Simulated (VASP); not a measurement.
All values below come from PBE GGA, VASP's PBE PAW potentials (set 64) (plane waves; VASP 6.6.1).

Input for VASP

### INCAR
```
SYSTEM = CaO
PREC = Normal
ENCUT = 500
EDIFF = 1E-8
NELM = 100
ALGO = Normal
LREAL = .FALSE.
LASPH = .TRUE.
ISMEAR = 0
SIGMA = 0.01
GGA = PE
LWAVE = .TRUE.
LCHARG = .FALSE.
```

KPOINTS:
```
Automatic mesh
0
Gamma
  4 4 4
0 0 0
```

POSCAR:
```
CaO
1
    0.0000000000     2.4366480000     2.4366480000
    2.4366480000     0.0000000000     2.4366480000
    2.4366480000     2.4366480000     0.0000000000
Ca O
1 1
Direct
  0.0000000000   0.0000000000   0.0000000000
  0.5000000000   0.5000000000   0.5000000000
```

POTCAR, in this order: Ca_sv_GW O_GW_new (PBE.64 set). Program: vasp_std.

Task: Predict the energy per atom (σ→0), pressure, band gap (on the k-mesh).

Result: 
```
Item                               Value
------------------------  --------------
energy per atom (σ→0)     -8.881 eV/atom
band gap (on the k-mesh)         3.65 eV
pressure                       -4.41 GPa
```

File OSZICAR:
```
...
DAV:  12    -0.177611863930E+02   -0.26974E-04   -0.13356E-04   288   0.151E-01    0.385E-02
DAV:  13    -0.177611726241E+02    0.13769E-04   -0.54266E-05   336   0.859E-02    0.159E-02
DAV:  14    -0.177611728438E+02   -0.21972E-06   -0.17758E-06   284   0.142E-02    0.114E-02
DAV:  15    -0.177611729641E+02   -0.12031E-06   -0.16762E-07   312   0.617E-03    0.917E-04
DAV:  16    -0.177611729472E+02    0.16923E-07   -0.12454E-07   328   0.420E-03    0.378E-04
DAV:  17    -0.177611729287E+02    0.18488E-07   -0.42219E-09   192   0.126E-03    0.171E-04
DAV:  18    -0.177611729221E+02    0.66530E-08   -0.18282E-09   188   0.675E-04
   1 F= -.17761173E+02 E0= -.17761173E+02  d E =-.787576E-37
```

The compound is CaO in the rock salt structure. This cell is one point of a volume scan, at 1.04 of the reference volume. The k-mesh is coarse (spacing up to 0.56 per Å, 2π included), so the numbers may not be converged in it.
